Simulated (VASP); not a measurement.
# MgZn3S4 (Amm2) in VASP: further runs

MgZn3S4 is run at these levels: PBE; tasks: single point, relaxation of cell and atoms.

Program: VASP 6.6.1. These are calculated values, not measurements. Logs are shortened: lines on timing, memory, paths and dates and some standing lists are left out, and cuts for length are marked.

## Step 1: The cell of the first run

Symmetry: Amm2, No. 38, orthorhombic system. Conventional cell: a = 3.892 Å, b = 7.790 Å, c = 11.023 Å, α = 90.00°, β = 90.00°, γ = 90.00°. Mg (site symmetry mm2) has 4 S at 2.42 to 2.44 Å within 3.2 Å. Within 3.1 Å of Zn (site symmetry m) lie 4 S at 2.35 to 2.39 Å. Within 3.1 Å of Zn (site symmetry mm2) lie 4 S at 2.37 to 2.39 Å. Within 3.1 Å of S (site symmetry m) lie 3 Zn at 2.37 Å and 1 Mg at 2.44 Å. S (site symmetry mm2) has 4 Zn at 2.39 Å within 3.2 Å. Within 3.1 Å of S (site symmetry mm2) lie 2 Zn at 2.35 Å and 2 Mg at 2.42 Å.

## Step 2: Single point, PBE

File INCAR:

```
  ALGO = Normal
  EDIFF = 1E-6
  ENCUT = 600
  GGA = PE
  GGA_COMPAT = F
  ISIF = 2
  ISMEAR = 0
  LASPH = T
  LCHARG = F
  LREAL = F
  LWAVE = F
  NBANDS = 41
  NELM = 120
  PREC = Accurate
  SIGMA = 0.01
```

File KPOINTS:

```
k-points
0
Gamma
  8 4 4
```

File POSCAR:

```
MgZn3S4
1.0
    3.8924152805      0.0000000000      0.0000000000
    0.0000000000      3.8948630006      5.5114640668
    0.0000000000     -3.8948630006      5.5114640668
Mg Zn S
1 3 4
Direct
    0.0000000000      0.3751379024      0.3751379024
    0.5000000000      0.8746503779      0.3753937213
    0.0000000000      0.8746928533      0.8746928533
    0.5000000000      0.3753937213      0.8746503779
    0.0000000000      0.5026116344      0.9915638441
    0.5000000000      0.0001801783      0.0001801783
    0.5000000000      0.5057694882      0.5057694882
    0.0000000000      0.9915638441      0.5026116344
```

Potentials or basis: VASP PAW PBE potentials, release 64 (Mg, Zn, S).

The run is started by

```
> cat potpaw_PBE.64/Mg/POTCAR potpaw_PBE.64/Zn/POTCAR potpaw_PBE.64/S/POTCAR > POTCAR
> mpirun -np 1 vasp_std > vasp.out
```

OUTCAR:

```text
EDIFF = 1E-6
   ENCUT = 600
   GGA = PE
   ISIF = 2
   ISMEAR = 0
   LASPH = T
   LREAL = F
   NELM = 120
   PREC = Accurate

 ion  position               nearest neighbor table
   1  0.000  0.375  0.375-   7 2.42   7 2.42   8 2.44   5 2.44
   2  0.500  0.875  0.375-   7 2.35   8 2.37   8 2.37   6 2.39
   3  0.000  0.875  0.875-   5 2.37   8 2.37   6 2.39   6 2.39
   4  0.500  0.375  0.875-   7 2.35   5 2.37   5 2.37   6 2.39
   5  0.000  0.503  0.992-   4 2.37   4 2.37   3 2.37   1 2.44
   6  0.500  0.000  0.000-   2 2.39   4 2.39   3 2.39   3 2.39
   7  0.500  0.506  0.506-   2 2.35   4 2.35   1 2.42   1 2.42
   8  0.000  0.992  0.503-   2 2.37   2 2.37   3 2.37   1 2.44

  LATTYP: Found a base centered orthorhombic cell.
 ALAT       =     7.7897260012
 B/A-ratio  =     1.4150598021
 C/A-ratio  =     0.4996857758

  Lattice vectors:

 A1 = (   0.0000000000,   3.8948630006,  -5.5114640668)
 A2 = (   0.0000000000,   3.8948630006,   5.5114640668)
 A3 = (   3.8924152805,   0.0000000000,   0.0000000000)

Analysis of symmetry for initial positions (statically):
=====================================================================
 Subroutine PRICEL returns:
 Original cell was already a primitive cell.

 Routine SETGRP: Setting up the symmetry group for a
 base centered orthorhombic supercell.

 Subroutine GETGRP returns: Found  4 space group operations
 (whereof  4 operations were pure point group operations)
 out of a pool of  8 trial point group operations.

The static configuration has the point symmetry C_2v.

Analysis of symmetry for dynamics (positions and initial velocities):
=====================================================================
 Subroutine PRICEL returns:
 Original cell was already a primitive cell.

 Routine SETGRP: Setting up the symmetry group for a
 base centered orthorhombic supercell.

 Subroutine GETGRP returns: Found  4 space group operations
 (whereof  4 operations were pure point group operations)
 out of a pool of  8 trial point group operations.

The dynamic configuration has the point symmetry C_2v.

 Subroutine INISYM returns: Found  4 space group operations
 (whereof  4 operations are pure point group operations),
 and found     1 'primitive' translations

----------------------------------------------------------------------------------------

                                     Primitive cell

  volume of cell :     167.1123

  direct lattice vectors                    reciprocal lattice vectors
     3.892415280  0.000000000  0.000000000     0.256909895  0.000000000  0.000000000
     0.000000000  3.894863001  5.511464067     0.000000000  0.128374220  0.090719996
     0.000000000 -3.894863001  5.511464067     0.000000000 -0.128374220  0.090719996

  length of vectors
     3.892415280  6.748792037  6.748792037     0.256909895  0.157194332  0.157194332

  position of ions in fractional coordinates (direct lattice)
     0.000000000  0.375137902  0.375137902
     0.500000000  0.874650378  0.375393721
     0.000000000  0.874692853  0.874692853
     0.500000000  0.375393721  0.874650378
     0.000000000  0.502611634  0.991563844
     0.500000000  0.000180178  0.000180178
     0.500000000  0.505769488  0.505769488
     0.000000000  0.991563844  0.502611634

  ion indices of the primitive-cell ions
   primitive index   ion index
                 1           1
                 2           2
                 3           3
                 4           4
                 5           5
                 6           6
                 7           7
                 8           8

----------------------------------------------------------------------------------------

 KPOINTS: k-points

Automatic generation of k-mesh.
 Grid dimensions read from file:
 generate k-points for:    8    4    4

 Generating k-lattice:

  Cartesian coordinates                     Fractional coordinates (reciprocal lattice)
     0.032113737  0.000000000  0.000000000     0.125000000  0.000000000  0.000000000
     0.000000000  0.032093555  0.022679999     0.000000000  0.250000000  0.000000000
     0.000000000 -0.032093555  0.022679999     0.000000000  0.000000000  0.250000000

  Length of vectors
     0.032113737  0.039298583  0.039298583

  Shift w.r.t. Gamma in fractional coordinates (k-lattice)
     0.000000000  0.000000000  0.000000000

 Subroutine IBZKPT returns following result:
 ===========================================

 Found     35 irreducible k-points:

 Following reciprocal coordinates:
            Coordinates               Weight
  0.000000  0.000000  0.000000      1.000000
  0.125000  0.000000  0.000000      2.000000
  0.250000  0.000000  0.000000      2.000000
  0.375000  0.000000  0.000000      2.000000
  0.500000  0.000000  0.000000      1.000000
  0.000000  0.250000  0.000000      4.000000
[... 16 lines left out ...]
  0.250000  0.500000  0.250000      8.000000
  0.375000  0.500000  0.250000      8.000000
 [... further k-points ...]
   k-points           NKPTS =     35   k-points in BZ     NKDIM =     35   number of bands    NBANDS=     41
   number of dos      NEDOS =    301   number of ions     NIONS =      8
   total plane-waves  NPLWV =  93312
   dimension x,y,z NGX =    32 NGY =   54 NGZ =   54
   dimension x,y,z NGXF=    64 NGYF=  108 NGZF=  108
   ions per type =               1   3   4
   NGX,Y,Z   is equivalent  to a cutoff of  13.67, 13.30, 13.30 a.u.
   NGXF,Y,Z  is equivalent  to a cutoff of  27.33, 26.60, 26.60 a.u.
 SYSTEM =  unknown system
   PREC   = accura    normal or accurate (medium, high low for compatibility)
   ISTART =      0    job   : 0-new  1-cont  2-samecut
   ICHARG =      2    charge: 1-file 2-atom 10-const
   ISPIN  =      1    spin polarized calculation?
   LNONCOLLINEAR =      F non collinear calculations
   LSORBIT =      F    spin-orbit coupling
   LASPH  =      T    aspherical Exc in radial PAW
   ENCUT  =  600.0 eV  44.10 Ry    6.64 a.u.   7.77 13.48 13.48*2*pi/ulx,y,z
   NELM   =    120;   NELMIN=  2; NELMDL= -5     # of ELM steps
   EDIFF  = 0.1E-05   stopping-criterion for ELM
   LREAL  =      F    real-space projection
[... 7 lines left out ...]
   TEBEG  =    0.0;   TEEND  =   0.0 temperature during run
   PSTRESS=    0.0 pullay stress
   NELECT =      62.0000    total number of electrons
   NUPDOWN=      -1.0000    fix difference up-down
   EMIN   =  10.00;   EMAX   =-10.00  energy-range for DOS
   EFERMI =   0.00;   METHOD = LEGACY
   ISMEAR =     0;   SIGMA  =   0.01  broadening in eV -4-tet -1-fermi 0-gaus
   EFERMI_NEDOS =   21; number of points for ismear=-14 and -15
   IALGO  =     38    algorithm
   IMIX   =      4    mixing-type and parameters
     AMIX     =   0.40;   BMIX     =  1.00
     AMIX_MAG =   1.60;   BMIX_MAG =  1.00
  volume/ion in A,a.u.               =      20.89       140.97
  Fermi-wavevector in a.u.,A,eV,Ry     =   1.176348  2.222976 18.827680  1.383795
  Thomas-Fermi vector in A             =   2.312714
   LORBIT       =      0    0 simple, 1 ext, 2 COOP (PROOUT), +10 PAW based schemes
   GGA     = PE    functional components
   LHFCALC =     F    Hartree Fock is set to
   AEXX    =    0.0000 exact exchange contribution
   IVDW    =     0    specifies the selected vdW correction
   LEPSILON=     F    determine dielectric tensor
   LRPA    =     F    only Hartree local field effects (RPA)
 non-spin polarized calculation
 Gauss-broadening in eV      SIGMA  =   0.01
  energy-cutoff  :      600.00
  volume of cell :      167.11
 maximum number of plane-waves:      5604
 NGX is ok and might be reduce to    32
   NGX = 15   NGY = 27   NGZ = 27

 number of electron      61.9999955 magnetization

 Free energy of the ion-electron system (eV)
  ---------------------------------------------------
  ext. energy  EPLUGINS =         0.00000000
  ---------------------------------------------------
  free energy    TOTEN  =       -28.95114108 eV

  energy without entropy =      -28.95114108  energy(sigma->0) =      -28.95114108

 E-fermi :   1.7326     XC(G=0):  -9.1983

 val. band max:        1.6654580090   @ k =   0.0000   0.0000   0.0000
 cond. band min:       3.8483485218   @ k =   0.0000   0.0000   0.0000
 fundamental gap:      2.1828905127
 Fermi energy:         1.7326461055

 k-point     1 :       0.0000    0.0000    0.0000
  band No.  band energies     occupation
      1     -10.8842      2.00000
      2     -10.0632      2.00000
      3     -10.0382      2.00000
      4      -9.7413      2.00000
      5      -4.3285      2.00000
      6      -4.3143      2.00000
[... 33 lines left out ...]
     40       8.5612      0.00000
     41       8.8410      0.00000

 k-point     2 :       0.1250    0.0000    0.0000
  band No.  band energies     occupation
      1     -10.8132      2.00000
      2     -10.0223      2.00000
      3     -10.0045      2.00000
      4      -9.7382      2.00000
      5      -4.3268      2.00000
      6      -4.2983      2.00000
[... 33 lines left out ...]
     40       8.6010      0.00000
     41       8.6244      0.00000

 k-point     3 :       0.2500    0.0000    0.0000
  band No.  band energies     occupation
      1     -10.6174      2.00000
      2      -9.9293      2.00000
      3      -9.9199      2.00000
      4      -9.7414      2.00000
      5      -4.3060      2.00000
      6      -4.2683      2.00000
[... 33 lines left out ...]
     40       8.8575      0.00000
     41       9.0435      0.00000

 k-point     4 :       0.3750    0.0000    0.0000
  band No.  band energies     occupation
      1     -10.3490      2.00000
      2      -9.9207      2.00000
      3      -9.8120      2.00000
      4      -9.7394      2.00000
      5      -4.2375      2.00000
      6      -4.2363      2.00000
[... 825 lines left out ...]
     40       8.8977      0.00000
     41       9.0938      0.00000

 k-point    23 :       0.2500    0.5000    0.2500
  band No.  band energies     occupation
      1     -10.3480      2.00000
      2     -10.1425      2.00000
      3      -9.9947      2.00000
      4      -9.7784      2.00000
      5      -4.2884      2.00000
      6      -4.2454      2.00000
[... 33 lines left out ...]
     40       8.9380      0.00000
     41       9.0720      0.00000

 k-point    24 :       0.3750    0.5000    0.2500
  band No.  band energies     occupation
      1     -10.1720      2.00000
      2     -10.0200      2.00000
      3      -9.8957      2.00000
      4      -9.7422      2.00000
      5      -4.2793      2.00000
      6      -4.2387      2.00000
[... 33 lines left out ...]
     40       9.1747      0.00000
     41       9.4527      0.00000

 [... further k-points ...]

------------------------ aborting loop because EDIFF is reached ----------------------------------------

  FORCE on cell =-STRESS in cart. coord.  units (eV):
  Direction    XX          YY          ZZ          XY          YZ          ZX
  --------------------------------------------------------------------------------------
  -------------------------------------------------------------------------------------
  Total        0.0629331      0.0629219      0.0612206      0.0000000      0.0000000      0.0000000
  in kB        0.6033669      0.6032596      0.5869484      0.0000000      0.0000000      0.0000000
  external PRESSURE =       0.5978583 kB  Pullay stress =       0.0000000 kB

 VOLUME and BASIS-vectors are now :
 -----------------------------------------------------------------------------
  energy-cutoff  :      600.00
  volume of cell :      167.11
      direct lattice vectors                 reciprocal lattice vectors
     3.892415280  0.000000000  0.000000000     0.256909895  0.000000000  0.000000000
     0.000000000  3.894863001  5.511464067     0.000000000  0.128374220  0.090719996
     0.000000000 -3.894863001  5.511464067     0.000000000 -0.128374220  0.090719996

 POSITION                                       TOTAL-FORCE (eV/Angst)
 -----------------------------------------------------------------------------------
      0.00000      0.00000      4.13512         0.000000      0.000000     -0.000058
      1.94621      1.94454      6.88957         0.000000      0.002137      0.000029
      0.00000      0.00000      9.64168         0.000000      0.000000      0.001554
      1.94621     -1.94454      6.88957         0.000000     -0.002137      0.000029
      0.00000     -1.90440      8.23509         0.000000     -0.016800      0.011734
      1.94621      0.00000      0.00199         0.000000      0.000000      0.000242
      1.94621      0.00000      5.57506         0.000000      0.000000     -0.025265
      0.00000      1.90440      8.23509         0.000000      0.016800      0.011734
 -----------------------------------------------------------------------------------
    total drift:                                0.000000      0.000000     -0.000171

  FREE ENERGIE OF THE ION-ELECTRON SYSTEM (eV)
  ---------------------------------------------------
  free  energy   TOTEN  =       -28.9511410756 eV

  energy  without entropy=      -28.9511410756  energy(sigma->0) =      -28.95114108
```

It took 5 min on 1 thread of Oxide Virtual Turin-like, shared host; peak memory 0.41 GiB.

What came out:

```yaml
Free_energy: -28.9511 eV
Pressure: 0.1 GPa
Largest_force: 0.025 eV/Å
Band_gap_on_the_k_mesh: 2.18 eV
```

Forces in eV/Å, atoms in the order of the input:
```
Mg   0.000  0.000  0.000
Zn   0.000  0.002  0.000
Zn   0.000  0.000  0.002
Zn   0.000 -0.002  0.000
S    0.000 -0.017  0.012
S    0.000  0.000  0.000
S    0.000  0.000 -0.025
S    0.000  0.017  0.012
```

## Step 3: Relaxation of cell and atoms, PBE

This run uses another cell than the first one, of 19.43 Å³/atom.

File INCAR:

```
SYSTEM = MgZn3S4
ALGO = Normal
EDIFF = 1E-7
EDIFFG = -0.04
ENCUT = 600
GGA = PE
GGA_COMPAT = .False.
IBRION = 2
ISIF = 3
ISMEAR = 0
LASPH = .True.
LCHARG = .False.
LREAL = .False.
LWAVE = .False.
NELM = 120
NELMIN = 4
NSW = 90
PREC = Accurate
SIGMA = 0.1
```

File KPOINTS:

```
k-points
0
Gamma
  4 4 4
  0 0 0
```

File POSCAR:

```
MgZn3S4
1.0
    3.8016749600      0.0000000000      0.0000000000
    0.0000000000      3.8016749600      5.3763802900
    0.0000000000     -3.8016749600      5.3763802900
Mg Zn S
1 3 4
Direct
    0.0000000000      0.3750000000      0.3750000000
    0.5000000000      0.8750000000      0.3750000000
    0.0000000000      0.8750000000      0.8750000000
    0.5000000000      0.3750000000      0.8750000000
    0.0000000000      0.5000000000      0.0000000000
    0.5000000000      0.0000000000      0.0000000000
    0.5000000000      0.5000000000      0.5000000000
    0.0000000000      0.0000000000      0.5000000000
```

Potentials or basis: VASP PAW PBE potentials, release 64 (Mg, Zn, S).

The run is started by

```
> cat potpaw_PBE.64/Mg/POTCAR potpaw_PBE.64/Zn/POTCAR potpaw_PBE.64/S/POTCAR > POTCAR
> mpirun -np 1 vasp_std > vasp.out
```

Run time: 9.8 min. Hardware: 1 thread of Oxide Virtual Turin-like, shared host; peak memory 0.34 GiB.

Results (log left out):

* Free energy: -28.9246 eV
* Relaxed volume: 20.90 Å³/atom
* Relaxed cell: a = 3.902 Å, b = 6.741 Å, c = 6.741 Å, α = 70.56°, β = 90.00°, γ = 90.00°
* Space group after relaxing (to 0.1 Å): Amm2 (No. 38)
* Energy gained by relaxing: 32.0 meV/atom
* Ionic steps: 5
* Pressure after relaxing: 0.1 GPa
* Largest force after relaxing: 0.031 eV/Å
* Band gap on the k mesh: 2.19 eV

Forces on the atoms (eV/Å):
```
Mg   0.000  0.000 -0.020
Zn   0.000  0.029  0.011
Zn   0.000  0.000  0.017
Zn   0.000 -0.029  0.011
S    0.000 -0.003 -0.016
S    0.000  0.000  0.007
S    0.000  0.000  0.005
S    0.000  0.003 -0.016
```

Stress tensor (GPa, compression positive):
```
0.03 0.00 0.00
0.00 0.12 0.00
0.00 0.00 0.05
```

Step by step:
| step | energy change (eV) | largest force (eV/Å) | pressure (GPa) | volume (Å³) |
| --- | --- | --- | --- | --- |
| 1 | 0.0000 | 0.7847 | 5.75 | 155.41 |
| 2 | -0.2297 | 0.2331 | -1.53 | 171.61 |
| 3 | -0.2442 | 0.3291 | -0.29 | 168.17 |
| 4 | -0.2540 | 0.1454 | -0.10 | 167.62 |
| 5 | -0.2562 | 0.0309 | 0.07 | 167.21 |

Final structure:
```
CELL_PARAMETERS angstrom
3.90235 0.00000 0.00000
0.00000 3.89339 5.50278
0.00000 -3.89339 5.50278
ATOMIC_POSITIONS crystal
Mg 0.00000 0.37549 0.37549
Zn 0.50000 0.87420 0.37578
Zn 0.00000 0.87454 0.87454
Zn 0.50000 0.37578 0.87420
S 0.00000 0.50256 0.99197
S 0.50000 0.00011 0.00011
S 0.50000 0.50535 0.50535
S 0.00000 0.99197 0.50256
```

Levels at points of the mesh, in eV from the valence-band top:
```csv
k point,band 28,band 29,band 30,band 31,band 32,band 33,band 34,band 35
"(0.00, 0.00, 0.00)",-0.66,-0.01,0.00,0.00,2.19,3.32,3.53,3.77
"(0.50, 0.00, 0.00)",-2.13,-1.98,-0.75,-0.74,4.78,5.26,5.59,5.66
"(0.00, 0.50, 0.00)",-0.51,-0.51,-0.27,-0.27,3.40,3.82,4.38,4.96
"(0.50, 0.50, 0.00)",-1.48,-1.37,-1.24,-1.18,4.31,4.39,4.44,5.01
"(0.00, 0.50, 0.50)",-0.91,-0.84,-0.76,-0.67,4.45,4.52,4.68,4.77
"(0.50, 0.50, 0.50)",-0.75,-0.72,-0.70,-0.64,3.33,3.55,3.57,3.67
```
